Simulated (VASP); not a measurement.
# Band edges against the vacuum: H-terminated Si(111), part 2 of 3

Where do the bulk band edges lie against the vacuum outside H-terminated Si(111)?

VASP 6.6.1, plane waves and PAW; the level of theory is named at each step.

So far, gap on the k-mesh (eV): step 3 (band edges of the bulk) 0.614.

## 4. Surface relaxation

This step: PBE; plane waves and PAW (Si, H) (VASP 6.6.1).

System of this step: H-terminated Si(111). The cell holds 14 atoms: 12 Si and 2 H. Its edges and angles: a = 3.867 Å, b = 3.867 Å, c = 35.516 Å, α = 90.0°, β = 90.0°, γ = 60.0°. It derives from Si. 12 layers of Si at this functional's lattice, H on top and H below. Vacuum lies along c.

All atoms relax at the fixed cell.

INCAR reads:

```
SYSTEM = Si6H
PREC = Normal
ENCUT = 320
EDIFF = 1E-05
NELM = 120
ISMEAR = 0
SIGMA = 0.03
LREAL = Auto
ALGO = Fast
GGA = PE
NBANDS = 39
LORBIT = 11
LWAVE = .FALSE.
LCHARG = .FALSE.
KPAR = 4
IBRION = 2
NSW = 60
ISIF = 2
EDIFFG = -0.03
POTIM = 0.4
MAXMIX = 40
IDIPOL = 3
LDIPOL = .TRUE.
DIPOL = 0.5 0.5 0.5
```

POSCAR reads:

```
Si6H
1.0
    3.8669468306      0.0000000000      0.0000000000
    1.9334734153      3.3488741904      0.0000000000
    0.0000000000      0.0000000000     35.5160815455
Si H
12 2
Direct
    0.0000000000      0.0000000000      0.2666397800
    0.3333333300      0.3333333300      0.2888645600
    0.3333333300      0.3333333300      0.3555389100
    0.6666666700      0.6666666700      0.3777636900
    0.6666666700      0.6666666700      0.4444380400
    0.0000000000      0.0000000000      0.4666628300
    0.0000000000      0.0000000000      0.5333371700
    0.3333333300      0.3333333300      0.5555619600
    0.3333333300      0.3333333300      0.6222363100
    0.6666666700      0.6666666700      0.6444610900
    0.6666666700      0.6666666700      0.7111354400
    0.0000000000      0.0000000000      0.7333602200
    0.0000000000      0.0000000000      0.2252500700
    0.0000000000      0.0000000000      0.7747499300
```

KPOINTS reads:

```
Automatic mesh
0
Gamma
9 9 1
0 0 0
```

The projector-augmented-wave data sets are Si and H (PBE family, release 64).

On the command line:

```console
> mpirun -np 4 vasp_std
```

Output:

```text
[banner, memory and clock lines left out]
running    4 mpi-ranks, on    1 nodes
 distrk:  each k-point on    1 cores,    4 groups
 distr:  one band on    1 cores,    1 groups

 POSCAR found type information on POSCAR SiH
 POSCAR found :  2 types and      14 ions
 LDA part: xc-table for (Slater+PW92), standard interpolation
 POSCAR, INCAR and KPOINTS ok, starting setup
 FFT: planning ... GRIDC
 FFT: planning ... GRID_SOFT
 FFT: planning ... GRID
 WAVECAR not read
 entering main loop
       N       E                     dE             d eps       ncg     rms          rms(c)
DAV:   1     0.141663498468E+03    0.14166E+03   -0.13273E+04   936   0.669E+02
DAV:   2    -0.596026100759E+02   -0.20127E+03   -0.19265E+03  1300   0.149E+02
DAV:   3    -0.728359550232E+02   -0.13233E+02   -0.13048E+02  1099   0.373E+01
DAV:   4    -0.732994697344E+02   -0.46351E+00   -0.46215E+00  1386   0.832E+00
DAV:   5    -0.733133081653E+02   -0.13838E-01   -0.13831E-01  1288   0.138E+00    0.129E+01
RMM:   6    -0.721798357299E+02    0.11335E+01   -0.54522E-01   936   0.225E+00    0.772E+00
RMM:   7    -0.716431985177E+02    0.53664E+00   -0.14957E+00   978   0.386E+00    0.692E-01
RMM:   8    -0.716372205473E+02    0.59780E-02   -0.12173E-01   956   0.127E+00    0.264E-01
RMM:   9    -0.716377506001E+02   -0.53005E-03   -0.28427E-02  1024   0.604E-01    0.243E-01
RMM:  10    -0.716378401913E+02   -0.89591E-04   -0.68132E-03  1089   0.294E-01    0.220E-01
RMM:  11    -0.716381580877E+02   -0.31790E-03   -0.14068E-03   971   0.135E-01    0.105E-01
RMM:  12    -0.716370912215E+02    0.10669E-02   -0.25310E-03   940   0.147E-01    0.929E-02
RMM:  13    -0.716371184553E+02   -0.27234E-04   -0.39709E-04  1028   0.677E-02    0.809E-02
RMM:  14    -0.716371279976E+02   -0.95423E-05   -0.85155E-05   830   0.294E-02
   1 F= -.71637128E+02 E0= -.71637128E+02  d E =-.716371E+02
 curvature:   0.00 expect dE= 0.000E+00 dE for cont linesearch  0.000E+00
 trial: gam= 0.00000 g(F)=  0.814E-01 g(S)=  0.000E+00 ort = 0.000E+00 (trialstep = 0.100E+01)
 search vector abs. value=  0.814E-01
 bond charge predicted
       N       E                     dE             d eps       ncg     rms          rms(c)
DAV:   1    -0.716516719579E+02   -0.14554E-01   -0.10254E+00  1130   0.394E+00    0.473E-01
RMM:   2    -0.716597676692E+02   -0.80957E-02   -0.84377E-02   948   0.118E+00    0.985E-01
RMM:   3    -0.716618111385E+02   -0.20435E-02   -0.18747E-02   978   0.537E-01    0.113E+00
RMM:   4    -0.716619992289E+02   -0.18809E-03   -0.55810E-03  1062   0.271E-01    0.101E+00
RMM:   5    -0.716628875465E+02   -0.88832E-03   -0.15169E-03  1137   0.124E-01    0.101E+00
RMM:   6    -0.716639970416E+02   -0.11095E-02   -0.47346E-04   936   0.537E-02    0.110E+00
RMM:   7    -0.716589352848E+02    0.50618E-02   -0.27870E-02  1339   0.318E-01    0.135E-01
RMM:   8    -0.716603959593E+02   -0.14607E-02   -0.16754E-03   964   0.110E-01    0.220E-01
RMM:   9    -0.716603109151E+02    0.85044E-04   -0.27837E-04   934   0.495E-02    0.121E-01
RMM:  10    -0.716602924955E+02    0.18420E-04   -0.17479E-04   906   0.323E-02    0.549E-02
RMM:  11    -0.716603436884E+02   -0.51193E-04   -0.17981E-05   676   0.167E-02    0.822E-02
RMM:  12    -0.716603723753E+02   -0.28687E-04   -0.75107E-06   639   0.999E-03    0.990E-02
RMM:  13    -0.716603701519E+02    0.22234E-05   -0.12463E-06   600   0.503E-03
   2 F= -.71660370E+02 E0= -.71660370E+02  d E =-.232422E-01
[...]
3 F= -.71665845E+02 E0= -.71665845E+02  d E =-.287165E-01
[...]
4 F= -.71665861E+02 E0= -.71665861E+02  d E =-.287333E-01
[...]
5 F= -.71665852E+02 E0= -.71665852E+02  d E =-.287238E-01
 curvature:  -0.37 expect dE=-0.100E-03 dE for cont linesearch -0.963E-05
 ZBRENT: accuracy reached
 trial: gam=-0.01451 g(F)=  0.270E-03 g(S)=  0.000E+00 ort = 0.145E-02 (trialstep = 0.934E+00)
 search vector abs. value=  0.245E-03
 bond charge predicted
       N       E                     dE             d eps       ncg     rms          rms(c)
DAV:   1    -0.716660276900E+02   -0.17552E-03   -0.19193E-03  1020   0.171E-01    0.248E-02
RMM:   2    -0.716660325138E+02   -0.48238E-05   -0.11070E-04   954   0.445E-02    0.249E-02
RMM:   3    -0.716660322691E+02    0.24472E-06   -0.27936E-05   715   0.225E-02
   6 F= -.71666032E+02 E0= -.71666032E+02  d E =-.180517E-03
 trial-energy change:   -0.000181  1 .order   -0.000182   -0.000232   -0.000132
 step:   2.1718(harm=  2.1718)  dis= 0.00352  next Energy=   -71.666122 (dE=-0.270E-03)
 reached required accuracy - stopping structural energy minimisation
```

Run time: 25 s. Hardware: 4 MPI ranks of Intel Xeon 6975P-C (Granite Rapids), shared host; peak memory 1 GiB.

From OUTCAR (step 4):

```text
  LATTYP: Found a hexagonal cell.
 ALAT       =     3.8669468306
 C/A-ratio  =     9.1845280272

 Subroutine GETGRP returns: Found 12 space group operations
 (whereof 12 operations were pure point group operations)

The static configuration has the point symmetry D_3d.

 Found     12 irreducible k-points:

   k-points           NKPTS =     12   k-points in BZ     NKDIM =     12   number of bands    NBANDS=     39

   dimension x,y,z NGX =    18 NGY =   18 NGZ =  160
   dimension x,y,z NGXF=    36 NGYF=   36 NGZF=  320

   ENCUT  =  320.0 eV  23.52 Ry    4.85 a.u.   5.64  5.64 51.80*2*pi/ulx,y,z

   NELECT =      50.0000    total number of electrons

 dipolmoment           0.000000      0.000000      0.000000 electrons x Angstroem

 E-fermi :   0.9908

 k-point     1 :       0.0000    0.0000    0.0000
  band No.  band energies     occupation
    ...
     21       0.3495      2.00000
     22       0.6194      2.00000
     23       0.6194      2.00000
     24       0.8266      2.00000
     25       0.8266      2.00000
     26       2.4115      0.00000
     27       2.5314      0.00000
     28       2.7273      0.00000
     29       2.9845      0.00000
     30       3.2659      0.00000
    ...

 k-point     2 :       0.1111    0.0000    0.0000
  band No.  band energies     occupation
    ...
     21      -0.0520      2.00000
     22       0.1278      2.00000
     23       0.3099      2.00000
     24       0.4313      2.00000
     25       0.6604      2.00000
     26       3.0706      0.00000
     27       3.0839      0.00000
     28       3.1751      0.00000
     29       3.2680      0.00000
     30       3.5066      0.00000
    ...

  Total       -0.3664354     -0.3664354     -0.8254446      0.0000000      0.0000000      0.0000000
  in kB       -1.2764857     -1.2764857     -2.8754542      0.0000000      0.0000000      0.0000000
  external PRESSURE =      -1.8094752 kB  Pullay stress =       0.0000000 kB

  energy-cutoff  :      320.00
  volume of cell :      459.93
      direct lattice vectors                 reciprocal lattice vectors
     3.866946831  0.000000000  0.000000000     0.258601952 -0.149303907  0.000000000
     1.933473415  3.348874190  0.000000000     0.000000000  0.298607814  0.000000000
     0.000000000  0.000000000 35.516081546     0.000000000  0.000000000  0.028156259

 POSITION                                       TOTAL-FORCE (eV/Angst)
 -----------------------------------------------------------------------------------
      0.00000      0.00000      9.49196         0.000000     -0.000000      0.028624
      1.93347      1.11629     10.25537         0.000000     -0.000000     -0.003914
      1.93347      1.11629     12.62470        -0.000000     -0.000000     -0.017007
      3.86695      2.23258     13.41590         0.000000      0.000000     -0.014595
      3.86695      2.23258     15.78437         0.000000     -0.000000     -0.004386
      3.86695      0.00000     16.57480        -0.000000      0.000000     -0.000290
      0.00000      0.00000     18.94128         0.000000     -0.000000      0.000290
      1.93347      1.11629     19.73172         0.000000     -0.000000      0.004386
      1.93347      1.11629     22.10018        -0.000000      0.000000      0.014595
      3.86695      2.23258     22.89139        -0.000000     -0.000000      0.017007
      3.86695      2.23258     25.26071         0.000000     -0.000000      0.003914
      5.80042      3.34887     26.02412        -0.000000     -0.000000     -0.028624
      5.80042      3.34887      7.98545        -0.000000      0.000000      0.014270
      3.86695      0.00000     27.53063         0.000000     -0.000000     -0.014270
 -----------------------------------------------------------------------------------
    total drift:                               -0.000000      0.000000      0.000000

  FREE ENERGIE OF THE ION-ELECTRON SYSTEM (eV)
  ---------------------------------------------------
  free  energy   TOTEN  =       -71.6660322691 eV

  energy  without entropy=      -71.6660322691  energy(sigma->0) =      -71.66603227

 vacuum level on the upper side and lower side of the slab         5.314         5.314

 total charge
# of ion       s       p       d       tot
------------------------------------------
    1        0.742   0.960   0.000   1.702
    2        0.746   0.947   0.000   1.693
    3        0.749   0.932   0.000   1.681
    4        0.751   0.931   0.000   1.682
    5        0.751   0.930   0.000   1.681
    6        0.751   0.931   0.000   1.682
    7        0.751   0.931   0.000   1.682
    8        0.751   0.930   0.000   1.681
    9        0.751   0.931   0.000   1.682
   10        0.749   0.932   0.000   1.681
   11        0.746   0.947   0.000   1.693
   12        0.742   0.960   0.000   1.702
   13        0.560   0.012   0.000   0.572
   14        0.560   0.012   0.000   0.572
--------------------------------------------------
tot         10.101  11.285   0.000  21.386

[... 1 part as in an earlier step ...]

[... 7 further parts left out ...]
```

The run keeps the 12 symmetry operations of its start, so it cannot find a distortion of lower symmetry.

The steps of the relaxation:

```
step  energy less that of the first step (eV)  largest force (eV/Å)
   1                                   0.0000                0.8175
   2                                  -0.0232                0.3217
   3                                  -0.0287                0.0427
   4                                  -0.0287                0.0426
   5                                  -0.0287                0.0426
   6                                  -0.0289                0.0286
```

The atoms that moved most (Å):

| atom | dx | dy | dz | length |
| --- | --- | --- | --- | --- |
| Si1 | 0.000 | 0.000 | 0.022 | 0.022 |
| Si12 | 0.000 | 0.000 | -0.022 | 0.022 |
| H13 | 0.000 | 0.000 | -0.015 | 0.015 |
| H14 | 0.000 | 0.000 | 0.015 | 0.015 |

The relaxed structure:

```
Si H
1.0
     3.86695    0.00000    0.00000
     1.93347    3.34887    0.00000
     0.00000    0.00000   35.51608
Si H
12 2
Cartesian
  0.0000 0.0000 9.4920
  1.9335 1.1163 10.2554
  1.9335 1.1163 12.6247
  3.8669 2.2326 13.4159
  3.8669 2.2326 15.7844
  0.0000 0.0000 16.5748
  0.0000 0.0000 18.9413
  1.9335 1.1163 19.7317
  1.9335 1.1163 22.1002
  3.8669 2.2326 22.8914
  3.8669 2.2326 25.2607
  0.0000 0.0000 26.0241
  0.0000 0.0000 7.9855
  0.0000 0.0000 27.5306
```

This step gave:

```
electronic cycles              : 39
electrons                      : 50
free energy (TOTEN)            : -71.6660 eV
Fermi energy                   : 0.9908 eV
dipole moment                  : 0, 0, 0 e·Å
gap on the k-mesh              : 0.8634 eV
least direct gap on the k-mesh : 1.585 eV
```

The run ended after 6 ionic steps, 0.029 eV below its first step, once the forces on the free atoms met EDIFFG = -0.03.

(Continued in part 3 of 3.)

[Lines on the potential files, build, host, timing and source positions are cut from VASP's logs without a mark.]

[Logs are printed without paths, hosts, clocks, repeated set-up lines and the standing remarks that a program may print on its own settings, such as how far it seeks lower states.]

[Hosts, paths, dates, database ids (printed as entryN), source tags and the programs' standing remarks are cut or masked in the printed files.]

[Runs that stopped without an error message from VASP are left out.]

[In band tables of VASP the shares of atoms and orbitals are scaled to a sum of 1 inside the atoms' spheres.]
